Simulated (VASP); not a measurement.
# Gap, carriers and strain in AgF, part 3 of 3

Wanted: where the band edges of AgF lie, how heavy the carriers are and how strain moves the gap. The cell is generated by rule, not measured, and may not be a known phase.

VASP 6.6.1, plane waves and PAW; the level of theory is named at each step.

So far. Step 3 (Bands on a dense mesh): At 1.9 GPa the cell is away from the equilibrium volume of this level: left free, it would expand. Step 5 (Orbitals for bands with HSE06): The run ends at a pressure of 1.99 GPa.

The structure was built from a prototype and need not be the compound's stable phase.

### Step 6. Bands with HSE06

This step: HSE06; plane waves and PAW (Ag, F); invented cell (VASP 6.6.1).

A quarter of screened exact exchange corrects much of the semilocal gap error; its cost forces a coarser mesh.

Contents of INCAR:

```
SYSTEM = AgF
PREC = Accurate
ENCUT = 520
EDIFF = 1E-06
NELM = 100
ISMEAR = 0
SIGMA = 0.02
LREAL = .FALSE.
ALGO = Normal
LHFCALC = .TRUE.
AEXX = 0.25
GGA = PE
HFSCREEN = 0.2
LASPH = .TRUE.
NBANDS = 15
PRECFOCK = Fast
LORBIT = 11
LWAVE = .FALSE.
LCHARG = .FALSE.
KPAR = 4
ISIF = 2
```

Contents of POSCAR:

```
AgF
1.0
    3.0068400000      0.0000000000      0.0000000000
    0.0000000000      3.0068400000      0.0000000000
    0.0000000000      0.0000000000      3.0068400000
Ag F
1 1
Direct
    0.0000000000      0.0000000000      0.0000000000
    0.5000000000      0.5000000000      0.5000000000
```

Contents of KPOINTS:

```
Automatic mesh
0
Gamma
6 6 6
0 0 0
```

Contents of KPOINTS_OPT:

```
Line mode
8
Line-mode
Reciprocal
  0.00000000   0.00000000   0.00000000 GAMMA
  0.00000000   0.50000000   0.00000000 X

  0.00000000   0.50000000   0.00000000 X
  0.50000000   0.50000000   0.00000000 M

  0.50000000   0.50000000   0.00000000 M
  0.00000000   0.00000000   0.00000000 GAMMA

  0.00000000   0.00000000   0.00000000 GAMMA
  0.50000000   0.50000000   0.50000000 R

  0.50000000   0.50000000   0.50000000 R
  0.00000000   0.50000000   0.00000000 X

  0.50000000   0.50000000   0.00000000 M
  0.50000000   0.50000000   0.50000000 R
```

The projector-augmented-wave data sets are Ag and F (PBE family, release 64).

The run starts from files that an earlier step left in the folder.

Run with:

```console
$ mpirun -np 4 vasp_std
```

The program printed:

```text
[banner, memory and clock lines left out]
running    4 mpi-ranks, on    1 nodes
 distrk:  each k-point on    1 cores,    4 groups
 distr:  one band on    1 cores,    1 groups

 POSCAR found type information on POSCAR AgF
 POSCAR found :  2 types and       2 ions
 LDA part: xc-table for (Slater+PW92), standard interpolation
 found WAVECAR, reading the header
 POSCAR, INCAR and KPOINTS ok, starting setup
 FFT: planning ... GRIDC
 FFT: planning ... GRID_SOFT
 FFT: planning ... GRID
 reading WAVECAR
 the WAVECAR file was read successfully
 initial charge from wavefunction
 entering main loop
       N       E                     dE             d eps       ncg     rms          rms(c)
DAV:   1    -0.819218759836E+01   -0.81922E+01   -0.22676E-01   600   0.586E+00    0.103E+00
DAV:   2    -0.818480322854E+01    0.73844E-02   -0.49749E-02   607   0.211E+00    0.525E-01
DAV:   3    -0.818192411111E+01    0.28791E-02   -0.10455E-02   642   0.106E+00    0.379E-01
DAV:   4    -0.818174993794E+01    0.17417E-03   -0.88513E-04   621   0.408E-01    0.263E-01
DAV:   5    -0.818163388987E+01    0.11605E-03   -0.25160E-04   607   0.186E-01    0.162E-01
DAV:   6    -0.818160085908E+01    0.33031E-04   -0.20086E-05   628   0.648E-02    0.949E-02
DAV:   7    -0.818159029604E+01    0.10563E-04   -0.75352E-06   649   0.416E-02    0.567E-02
DAV:   8    -0.818158817112E+01    0.21249E-05   -0.39725E-06   628   0.236E-02    0.354E-02
DAV:   9    -0.818158754496E+01    0.62616E-06   -0.89993E-07   356   0.121E-02
   1 F= -.81815875E+01 E0= -.81815875E+01  d E =-.423025E-28
 Start KPOINTS_OPT (optional k-point list driver)
k-point batch [1-20\48]
       N       E                     dE             ncg
DAV:   1     0.181180059611E+04   -0.90443E+04      624
DAV:   2    -0.729700787223E+03   -0.25415E+04      684
DAV:   3    -0.810006435983E+03   -0.80306E+02      705
DAV:   4    -0.810762166496E+03   -0.75573E+00      782
DAV:   5    -0.810764386362E+03   -0.22199E-02      775
DAV:   6    -0.810764398959E+03   -0.12597E-04      732
DAV:   7    -0.810764399066E+03   -0.10705E-06      566
[...]
k-point batch [41-48\48]
       N       E                     dE             ncg
DAV:   1     0.101027750579E+05   -0.61549E+04      264
DAV:   2     0.913415330206E+04   -0.96862E+03      261
DAV:   3     0.910495679268E+04   -0.29197E+02      254
DAV:   4     0.910469803379E+04   -0.25876E+00      324
DAV:   5     0.910469718351E+04   -0.85029E-03      310
DAV:   6     0.910469717907E+04   -0.44336E-05      296
DAV:   7     0.910469717904E+04   -0.32622E-07      225
```

Run time: 13 min. Hardware: 4 MPI ranks of AMD EPYC 7R43, shared host; peak memory 0.95 GiB; 52 min of CPU time.

From OUTCAR (step 6):

```text
   k-points           NKPTS =     20   k-points in BZ     NKDIM =    216   number of bands    NBANDS=     15

   NELECT =      18.0000    total number of electrons

  exchange ACFDT corr.  =         0.00000000  see jH, gK, PRB 81, 115126

 E-fermi :   2.3652

 k-point     1 :       0.0000    0.0000    0.0000
  band No.  band energies     occupation
    ...
      5      -0.3381      2.00000
      6      -0.3381      2.00000
      7       1.2792      2.00000
      8       1.2792      2.00000
      9       1.2792      2.00000
     10       3.5704      0.00000
     11      21.0428      0.00000
     12      21.0428      0.00000
     13      21.4369      0.00000
     14      21.4369      0.00000
    ...

  Total        0.0767729      0.0767729      0.0767729      0.0000000      0.0000000     -0.0000000
  in kB        4.5246745      4.5246745      4.5246745      0.0000000      0.0000000     -0.0000000
  external PRESSURE =       4.5246745 kB  Pullay stress =       0.0000000 kB

 POSITION                                       TOTAL-FORCE (eV/Angst)
 -----------------------------------------------------------------------------------
      0.00000      0.00000      0.00000         0.000000      0.000000      0.000000
      1.50342      1.50342      1.50342         0.000000      0.000000      0.000000
 -----------------------------------------------------------------------------------
    total drift:                                0.000007      0.000007      0.000007

  FREE ENERGIE OF THE ION-ELECTRON SYSTEM (eV)
  ---------------------------------------------------
  free  energy   TOTEN  =        -8.1815875450 eV

  energy  without entropy=       -8.1815875450  energy(sigma->0) =       -8.18158754

[... 7 parts as in an earlier step ...]

[... 9 further parts left out ...]
```

The PAW data sets were made with PBE, which is usual practice but a small mismatch for other functionals.

This step gave:

```
SCF cycles                        : 9
free energy (TOTEN)               : -8.182 eV
Fermi energy                      : 2.365 eV
pressure                          : 0.4525 GPa
metallic                          : no
least gap on mesh and path        : 1.355 eV
least direct gap on mesh and path : 2.291 eV
valence top at k                  : 0.5, 0.5, 0.5
conduction bottom at k            : 0, 0, 0
least direct gap at k             : 0, 0, 0
```

Electronic bands along the path, in eV, zero at the valence-band top; v1 is the highest filled band, c1 the lowest empty one:

| point | v4 | v3 | v2 | v1 | c1 | c2 |
| --- | --- | --- | --- | --- | --- | --- |
| Γ | -2.55 | -0.94 | -0.94 | -0.94 | 1.36 | 18.83 |
| 0.57 of the way | -1.47 | -0.90 | -0.46 | -0.46 | 3.89 | 12.39 |
| X | -0.87 | -0.73 | -0.24 | -0.24 | 7.25 | 7.80 |
| 0.57 of the way | -1.52 | -1.24 | -0.81 | -0.62 | 7.95 | 9.60 |
| M | -2.14 | -1.47 | -1.47 | -0.32 | 8.79 | 11.27 |
| 0.57 of the way | -1.52 | -1.15 | -1.09 | -0.47 | 4.31 | 14.34 |
| Γ | -2.55 | -0.94 | -0.94 | -0.94 | 1.36 | 18.83 |
| 0.43 of the way | -1.84 | -1.31 | -0.60 | -0.60 | 5.16 | 14.60 |
| R | -0.28 | 0.00 | 0.00 | 0.00 | 10.44 | 10.44 |
| 0.57 of the way | -1.72 | -1.25 | -0.54 | -0.15 | 7.93 | 9.55 |
| X | -0.87 | -0.73 | -0.24 | -0.24 | 7.25 | 7.80 |
| jump to M | -2.14 | -1.47 | -1.47 | -0.32 | 8.79 | 11.27 |
| 0.43 of the way | -0.83 | -0.83 | -0.74 | -0.30 | 9.14 | 11.00 |
| R | -0.28 | 0.00 | 0.00 | 0.00 | 10.44 | 10.44 |

Of the projections kept (Ag, F), the largest for each band there; the rest of the weight can lie on other orbitals:

| point | v4 | v3 | v2 | v1 | c1 | c2 |
| --- | --- | --- | --- | --- | --- | --- |
| Γ | F 0.98 | Ag 1.00 | Ag 1.00 | Ag 1.00 | Ag 0.87 | Ag 1.00 |
| X | Ag 1.00 | Ag 0.84 | Ag 0.66 | Ag 0.66 | Ag 0.85 | Ag 0.69 |
| M | Ag 0.98 | Ag 1.00 | Ag 1.00 | Ag 1.00 | Ag 1.00 | Ag 0.66 |
| Γ | F 0.98 | Ag 1.00 | Ag 1.00 | Ag 1.00 | Ag 0.87 | Ag 1.00 |
| R | Ag 1.00 | Ag 0.63 | Ag 0.63 | Ag 0.63 | Ag 1.00 | Ag 1.00 |
| X | Ag 1.00 | Ag 0.84 | Ag 0.66 | Ag 0.66 | Ag 0.85 | Ag 0.69 |

The electronic bands as a text plot (rows in eV, shown from -5.3 to 7.4 only):

```
    7.1 |       +         ++                             +
    6.6 |                                ++
    6.0 |      +
    5.5 |                   +
    5.0 |     +                        ++
    4.5 |                    ++
    3.9 |    +
    3.4 |                            ++
    2.9 |   +                  +
    2.3 |  +
    1.8 | +                     ++ ++
    1.3 |+                        +
    0.8 |
    0.2 |                                     ***               *
   -0.3 |    ******  *****  ***          ************************
   -0.8 |*************    **   **********  *     ***  ****  * *
   -1.4 |    *     ************        *****       ****   ****
   -1.9 |   *        *******   *     ****           **    **
   -2.4 |***   **********************                 *****
   -2.9 |******    **     ***********               ***   *
   -3.5 |  *  ******        ****     **            *  **** *
   -4.0 |   *       ******** **        *****        **    ***
   -4.5 |    *      **    ***              ***   *****      ***
   -5.1 |     ******                        *****     ****    ***
         Γ      X      M          Γ            R        X|M     R
```

At this level the gap is 1.36 eV.

### Step 7. What came out

| Item | Value |
| --- | --- |
| gap, PBE | none |
| gap with spin-orbit coupling | none |
| gap, HSE06 without spin-orbit coupling | 1.36 eV |

What this shows: At this level the bands overlap or touch. HSE06, on a coarser mesh, gives 1.36 eV, a gap that the semilocal functional misses. Masses were not obtained, since there is no gap at this level. The strain response was not obtained, since there is no gap at this level.

[Lines on the potential files, build, host, timing and source positions are cut from VASP's logs without a mark.]

[Logs are printed without paths, hosts, clocks, repeated set-up lines and the standing remarks that a program may print on its own settings, such as how far it seeks lower states.]

[Hosts, paths, dates, database ids (printed as entryN), source tags and the programs' standing remarks are cut or masked in the printed files.]

[In band tables of VASP the shares of atoms and orbitals are scaled to a sum of 1 inside the atoms' spheres.]
